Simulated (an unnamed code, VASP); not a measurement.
# SiCl (Cl-SiSi-Cl chair, 1 layer) in two plane-wave programs

One calculation is typed for both programs; each brings its own data sets. How far apart do they land? Of the first pair: The structure shown is the start of the unnamed-code relaxation below; VASP solves that cell, so the two are compared at the walk's first step.

Program: the unnamed code. Level of theory: plane waves, with VASP 6.6.1 beside it; PBE. Results are calculated unless marked as measured.

### 1. The starting structure

The cell holds 4 atoms: 2 Cl and 2 Si. Its edges and angles: a = 3.663 Å, b = 3.663 Å, c = 22.000 Å, α = 90.0°, β = 90.0°, γ = 120.0°. Vacuum lies along c.

### 2. The unnamed code: relaxation, PBE

The unnamed code runs on its default PAW (the set named soft_2) files.

The two programs are compared at the cell with which this relaxation starts, whose forces are those of its first step.

File input.yaml:

```yaml
crystal:
  lattice:
    - [3.663, 0.0, 0.0]
    - [-1.8315, 3.1722510541, 0.0]
    - [0.0, 0.0, 22.0]
  atoms:
    - { symbol: Cl, position: [0.6666666667, 0.3333333333, 0.3863636364] }
    - { symbol: Si, position: [0.6666666667, 0.3333333333, 0.4831818182] }
    - { symbol: Si, position: [0.3333333333, 0.6666666667, 0.5168181818] }
    - { symbol: Cl, position: [0.3333333333, 0.6666666667, 0.6136363636] }
kpoints:
  mp_grid: { grid: [12, 12, 1] }
hamiltonian:
  xc: pbe
scf:
  occupations: { method: fermi_dirac, width: 0.05 }
  convergence: { dr2_threshold: 1.0e-08 }
efield:
  axis: 3
  dipole_correction: true
  ramp_position: 0.97
  ramp_width: 0.04
relax:
  f_tol: 0.01
  cell: { fix: [c, alpha, beta] }
output:
  write_potential: true
  write_density: true
  volumetric_format: npy
```

On the command line:

```sh
> dft run input.yaml --threads 4 --pin off --max-ram 8192MiB --backend cpu --events-out ev --progress --plain --runs-dir out
```

Numbers of over 12 decimals in the logs are rounded to 6 here.

The log of the run:

```text
Warning: relax.cell: scf.convergence.dr2_threshold = 1e-8 eV is looser than the 4e-10 eV advised for a relaxation that steers and ends on the stress (1e-10 eV for each atom of the cell: 4). What an SCF threshold leaves in a stress goes as its square root, and in the free energy as the threshold itself, and one threshold admits the most on a small cell: [figures from the program's tests cut] Set scf.convergence.dr2_threshold to 4e-10 eV or tighter. The threshold is an SCF's pass mark: one that does not reach it within its budget of iterations ends unconverged, or closes short of it on a stop that the run arms, and scf.convergence.dr2_threshold's page says what that costs each kind of run
Engine: dft, x86_64-unknown-linux-gnu
Pseudopotentials: kind: paw
Pseudopotential: Cl, paw, valence charge 7, recommended cutoff 420 eV (normal), Cl.paw
Pseudopotential: Si, paw, valence charge 4, recommended cutoff 420 eV (normal), Si.paw
Functional definition: PBE
  parameter kappa = 0.804
  parameter beta = 0.066725
  exchange = pbe_x(kappa = kappa, mu = beta*pi^2/3)
  correlation = pbe_c(beta = beta)
Crystal: 4 atoms, lattice volume = 255.639 Å³
Basis set: ecut = 420 eV, 4957 PW (Γ), exchange–correlation on 50×50×300 points (8 copies of the dense FFT grid, shifted against one another)
Bands: 15, of which v1, the nominal top of the filled ones, is band 11 counted from 1 (10 counted from 0)
Symmetry: 6 space group operations
k-points: 19 of 144 (time reversal used)
Non-local potential: Cl, projectors of the file, l = 0: 2, l = 1: 2, l = 2: 2
Non-local potential: Si, projectors of the file, l = 0: 2, l = 1: 2, l = 2: 2
PAW form: soft (Blöchl's): semilocal exchange-correlation on the pseudo side does not see the compensation charge
PAW one-centre angular grid: Cl, 110 points (default); XC on 64 Gauss nodes
PAW one-centre angular grid: Si, 110 points (default); XC on 64 Gauss nodes
Initial density: superposition of atomic densities (neutral atoms: chi_scale 0, normalization atom), corrected by the library's trained network
Initial wavefunctions: pseudopotential atomic-orbital guess
Functional: x = pbe(κ = 0.804, μ = 0.219515), c = pbe(β = 0.066725)
SCF iter   1: F=—  HF=-3432.861691 eV  |F-HF|=—  |Δ(HF+E_count)|=         —  Δρ=1.41e-3  dr2=7.03e-3  ethr=1.77e-3  p=-0.000 e·Å  D=-4.43e-5 V/Å  ΔV_dip=0.00 eV  dr2_dipole=7.21e-10  V_vac-E_F(+/−)=5.39/5.39 eV  ⟨swp⟩=9.8  Hψ=2375  notcnv=0
efield: sawtooth ramp at fractional position 0.9700 (set: `efield.ramp_position`, or a place that a band, a saddle search or an elastic batch's reference lends), width 0.0400; the density the first Hamiltonian is built on has a dipole p = -0.000 e·Å; the dipole correction subtracts the counter field D = -4.43e-5 V/Å, which shifts the + side's vacuum level by +0.00 eV against the − side's; the planar-averaged density in the ramp window peaks in size at 4.0e-6 e/Å³
preconditioner: auto → none  [insulator: Δε(μ)=0.991 eV  Ē_g=10.052 eV  σ=0.050 eV  W_gap=1.00  n_scr=12 (ndim 8)  ℏωp=10.9 eV  f_vac=0.618  D(μ)=0.00/eV (n_scr^D=0)  ε∞_Penn≈2.2]
SCF iter   2: F=—  HF=-3432.860409 eV  |F-HF|=—  |Δ(HF+E_count)|=   1.28e-3  Δρ=6.06e-4  dr2=1.13e-3  ethr=3.19e-5  p=-0.000 e·Å  D=-6.03e-5 V/Å  ΔV_dip=0.00 eV  dr2_dipole=6.84e-8  V_vac-E_F(+/−)=5.27/5.26 eV  ⟨swp⟩=2.4  Hψ=670  notcnv=0
SCF iter   3: F=—  HF=-3432.860624 eV  |F-HF|=—  |Δ(HF+E_count)|=   2.16e-4  Δρ=3.22e-4  dr2=6.85e-4  ethr=5.13e-6  p=0.000 e·Å  D=9.84e-5 V/Å  ΔV_dip=-0.00 eV  dr2_dipole=3.80e-7  V_vac-E_F(+/−)=5.30/5.30 eV  ⟨swp⟩=2.1  Hψ=445  notcnv=0
SCF iter   4: F=—  HF=-3432.860596 eV  |F-HF|=—  |Δ(HF+E_count)|=   2.80e-5  Δρ=1.26e-4  dr2=5.72e-5  ethr=3.12e-6  p=-0.000 e·Å  D=-1.42e-4 V/Å  ΔV_dip=0.00 eV  dr2_dipole=6.32e-7  V_vac-E_F(+/−)=5.26/5.26 eV  ⟨swp⟩=2.1  Hψ=413  notcnv=0
SCF iter   5: F=—  HF=-3432.860592 eV  |F-HF|=—  |Δ(HF+E_count)|=   4.18e-6  Δρ=4.54e-5  dr2=1.27e-5  ethr=2.60e-7  p=0.000 e·Å  D=3.22e-4 V/Å  ΔV_dip=-0.01 eV  dr2_dipole=3.44e-6  V_vac-E_F(+/−)=5.26/5.27 eV  ⟨swp⟩=2.1  Hψ=441  notcnv=0
SCF iter   6: F=—  HF=-3432.860597 eV  |F-HF|=—  |Δ(HF+E_count)|=   4.43e-6  Δρ=3.41e-5  dr2=1.63e-5  ethr=5.76e-8  p=-0.001 e·Å  D=-4.01e-4 V/Å  ΔV_dip=0.01 eV  dr2_dipole=5.33e-6  V_vac-E_F(+/−)=5.27/5.26 eV  ⟨swp⟩=2.5  Hψ=454  notcnv=0
SCF iter   7: F=—  HF=-3432.860596 eV  |F-HF|=—  |Δ(HF+E_count)|=   6.15e-7  Δρ=1.41e-5  dr2=2.29e-6  ethr=5.76e-8  p=-0.000 e·Å  D=-1.45e-4 V/Å  ΔV_dip=0.00 eV  dr2_dipole=7.14e-7  V_vac-E_F(+/−)=5.27/5.26 eV  ⟨swp⟩=1.4  Hψ=295  notcnv=0
[...]
relax step   6: F+E_penalty+E_count = -3433.31414682 eV  Δ(F+E_penalty+E_count) = -1.442e-5 eV  max|allowed force component| = 5.246e-5 eV/Å  Δτ_max = 0.0006 Å  P = -0.002 GPa  Ω = 296.245 Å³  energy of the carried Pulay correction = -9.865e-4 eV  fix = [c, alpha, beta]  reactions: c -0.007 GPa  (5 SCF iters, accepted)
Basis set: ecut = 420 eV, 5869 PW (Γ), exchange–correlation on 54×54×300 points (8 copies of the dense FFT grid, shifted against one another)
Initial wavefunctions: pseudopotential atomic-orbital guess (no wavefunctions were taken with the density)
iter 1 solved again at ethr=1.94e-6 eV; its pass at ethr=3.10e-3 eV (dr2=4.28e-4 eV) is discarded
SCF iter   1: F=—  HF=-3433.317476 eV  |F-HF|=—  |Δ(HF+E_count)|=         —  Δρ=9.17e-5  dr2=2.55e-6  ethr=1.94e-6  p=-0.000 e·Å  D=-1.62e-6 V/Å  ΔV_dip=0.00 eV  dr2_dipole=8.61e-11  V_vac-E_F(+/−)=5.20/5.20 eV  ⟨swp⟩=2.8  Hψ=2984  notcnv=0
efield: sawtooth ramp at fractional position 0.9700 (set: `efield.ramp_position`, or a place that a band, a saddle search or an elastic batch's reference lends), width 0.0400; the density the first Hamiltonian is built on has a dipole p = -0.000 e·Å; the dipole correction subtracts the counter field D = -1.62e-6 V/Å, which shifts the + side's vacuum level by +0.00 eV against the − side's; the planar-averaged density in the ramp window peaks in size at 4.8e-7 e/Å³
eigensolver tolerance schedule: the retry pair's looser diagonalisation over-reported the residual by 166.58 of it (diagonalisation noise at 0.12 of the residual, at the tolerance the schedule requests for it); recorded, not acted on — ethr = c·dr2/N_el stays at c = 1.0e-1
preconditioner: auto → none  [insulator: Δε(μ)=1.275 eV  Ē_g=10.037 eV  σ=0.050 eV  W_gap=1.00  n_scr=12 (ndim 8)  ℏωp=10.1 eV  f_vac=0.629  D(μ)=0.00/eV (n_scr^D=0)  ε∞_Penn≈2.0]
SCF iter   2: F=—  HF=-3433.317533 eV  |F-HF|=—  |Δ(HF+E_count)|=   5.68e-5  Δρ=4.66e-5  dr2=6.84e-7  ethr=1.16e-8  p=0.000 e·Å  D=3.50e-6 V/Å  ΔV_dip=-0.00 eV  dr2_dipole=3.45e-10  V_vac-E_F(+/−)=5.20/5.20 eV  ⟨swp⟩=2.3  Hψ=516  notcnv=0
SCF iter   3: F=—  HF=-3433.317600 eV  |F-HF|=—  |Δ(HF+E_count)|=   6.72e-5  Δρ=9.82e-6  dr2=9.36e-7  ethr=3.11e-9  p=-0.000 e·Å  D=-2.38e-5 V/Å  ΔV_dip=0.00 eV  dr2_dipole=1.64e-8  V_vac-E_F(+/−)=5.20/5.20 eV  ⟨swp⟩=2.2  Hψ=511  notcnv=0
SCF iter   4: F=—  HF=-3433.317601 eV  |F-HF|=—  |Δ(HF+E_count)|=   9.35e-7  Δρ=1.54e-6  dr2=1.26e-8  ethr=3.11e-9  p=0.000 e·Å  D=1.11e-5 V/Å  ΔV_dip=-0.00 eV  dr2_dipole=3.51e-9  V_vac-E_F(+/−)=5.20/5.20 eV  ⟨swp⟩=2.2  Hψ=416  notcnv=0
SCF iter   5: F=-3433.317601 eV  HF=-3433.317601 eV  |F-HF|=3.42e-9  |Δ(HF+E_count)|=   4.97e-9  Δρ=1.09e-6  dr2=7.09e-9  ethr=4.55e-11  p=-0.000 e·Å  D=-8.17e-6 V/Å  ΔV_dip=0.00 eV  dr2_dipole=1.96e-9  V_vac-E_F(+/−)=5.20/5.20 eV  ⟨swp⟩=11.4  Hψ=2211  notcnv=0
SCF 7 converged in 5 iterations: F = -3433.317601 eV  dr2 = 7.09e-9
relax step   7: F+E_penalty+E_count = -3433.31760085 eV  Δ(F+E_penalty+E_count) = -3.454e-3 eV  max|allowed force component| = 1.161e-3 eV/Å  Δτ_max = 0.0000 Å  P = +0.015 GPa  Ω = 296.245 Å³  fix = [c, alpha, beta]  reactions: c -0.001 GPa  stress off target by 2.31e-2 GPa on what of the cell is left free  SCF on the basis re-selected at this cell (its energy is not comparable with the rows above)  (5 SCF iters)
basis re-selected at this cell: Δ(F+E_penalty+E_count) = -3.454e-3 eV, ΔP = +0.017 GPa vs the last step (what re-selecting the basis moved, of the pressure what is left beyond the Pulay correction that the steps carried, after the strain that the cell walked since its last selection, with what the two solves' SCF thresholds leave and, on support functions, any second-order correction that the steps lacked; it is no measure of the basis error at this ecutwfc). The dense FFT grid was sized anew with the basis: this SCF ran on 27×27×150 points, the steps before it on 25×25×150, so part of this shift can come from that change (see relax.cell in the input reference). [rest of the remark cut]
WARN: The input density's exchange-correlation potential varies sharply where the density is thin. Do not read a vacuum level from v_tot or v_xc, or from such a field of the output density. On a cell that repeats whose density bears no net charge and no dipole along the vacuum's axis use v_es (v_loc + v_h of the components); under efield.dipole_correction with no amplitude use v_es + v_field, which holds any external [...]
SCF converged after 5 iterations
Free energy (F): -3433.317601 eV
Harris-Foulkes:  -3433.317601 eV  (|F-HF|=3.42e-9)
Internal energy: -3433.317601 eV  (E = F + TS)
E sigma→0 (E₀):  -3433.317601 eV
Entropy (-TS):   -0.000000 eV (-0.000 meV/atom)
Fermi energy:    -2.154070 eV
Dipole field:    D = 0.000041 V/Å  (p = 0.000067 e·Å, saw-weighted, corrected)
Work function:   Φ+ = 5.2019 eV   Φ− = 5.2028 eV
Levels:          The Fermi level and band energies are counted from a zero that moves with the ramp; work functions are not
--- Per-component energies (eV) ---
  E_band       = -195.763669
  E_kinetic    = 402.123162
  E_local      = -6175.194255  (includes V_loc(G=0)·N_el)
  E_nonlocal   = 108.056596
  E_hartree    = 2901.808522
  E_xc         = -323.577624
  E_vxc        = -336.037438  (∫ρ·V_xc dr)
  E_paw        = -2343.766544  (= ΣΔE_a)
  E_vpaw       = 1.670297  (= ΣTr[D̂ρ^β])
  E_aug_tail   = 0.000190  (compensation charges beyond the density's cutoff)
  E_efield     = 0.000000  (sawtooth field / dipole correction)
  E_vefield    = -0.000197  (∫n·V_field dr)
  E_ewald      = 1997.232352
  E_smearing   = -0.000000  (= −TS)
  E_closure    = -0.000000  (closes the sum)
  Σ components = -3433.317601   (vs F -3433.317601, Δ=0.00e0)
--- Forces (eV/Å), atoms counted from 1 ---
  atom   1  Cl     0.00000000     0.00000000     0.00030499
  atom   2  Si     0.00000000     0.00000000     0.00115194
  atom   3  Si     0.00000000    -0.00000000    -0.00105407
  atom   4  Cl     0.00000000     0.00000000    -0.00043961
  max |Σ_I F_I| component: 3.67e-5 eV/Å
--- Stress (GPa, compression-positive) ---
        0.023130       0.000000       0.000000
        0.000000       0.023130      -0.000000
        0.000000      -0.000000      -0.001443
  P = ⅓ Tr σ = 0.0149 GPa (0.149 kbar)
--- Band table (eV; the first three rows and the last of 19) ---
  k-point 0: bands = [... 7 lower, -5.2114, -5.2114, -2.8168, -2.8168, -1.5422, 0.3470, 0.6849, 0.6849]
  k-point 1: bands = [... 7 lower, -5.2810, -5.2261, -3.2992, -2.9186, -1.2225, 0.4281, 0.8320, 0.9479]
  k-point 2: bands = [... 7 lower, -5.4587, -5.2691, -4.0571, -3.1448, -0.8679, 0.1964, 1.6340, 1.7273]
  k-point 18: bands = [... 7 lower, -6.0760, -5.4914, -5.4913, -4.7270, 1.1927, 1.1927, 2.1981, 3.3746]
--- Relaxed structure (6 steps of the walk, 6 accepted, 1 SCFs on fresh bases) ---
  F+E_penalty+E_count = -3433.31760085 eV   max|allowed force component| = 1.161e-3 eV/Å   (the final SCF, on the basis selected at the relaxed cell)
  cell:  # Å, volume = 296.2446 Å³
    - [3.943198, 0.0, 0]
    - [-1.971599, 3.414909, 0]
    - [0, 0, 22.0]
  atoms:
    - { symbol: Cl, position: [0.666667, 0.333333, 0.389013] }
    - { symbol: Si, position: [0.666667, 0.333333, 0.483569] }
    - { symbol: Si, position: [0.333333, 0.666667, 0.516431] }
    - { symbol: Cl, position: [0.333333, 0.666667, 0.610987] }
```

It took 11 s on 4 threads of Intel Xeon Platinum 8488C (Sapphire Rapids), shared host; peak memory 0.58 GiB.

Reading the cycles: dr2 is the Hartree energy of the density residual (eV), the measure of convergence; HF is the Harris–Foulkes estimate of the energy, which meets the free energy F at convergence.

[end of part 1 of 2]

[Lines on the potential files, build, host, timing and source positions are cut from VASP's logs without a mark.]

[Logs are printed without paths, hosts, clocks, repeated set-up lines and the standing remarks that a program may print on its own settings, such as how far it seeks lower states.]

[Hosts, paths, dates, database ids (printed as entryN), source tags and the programs' standing remarks are cut or masked in the printed files.]

[VASP runs that did not converge can be left out without a line of their own.]
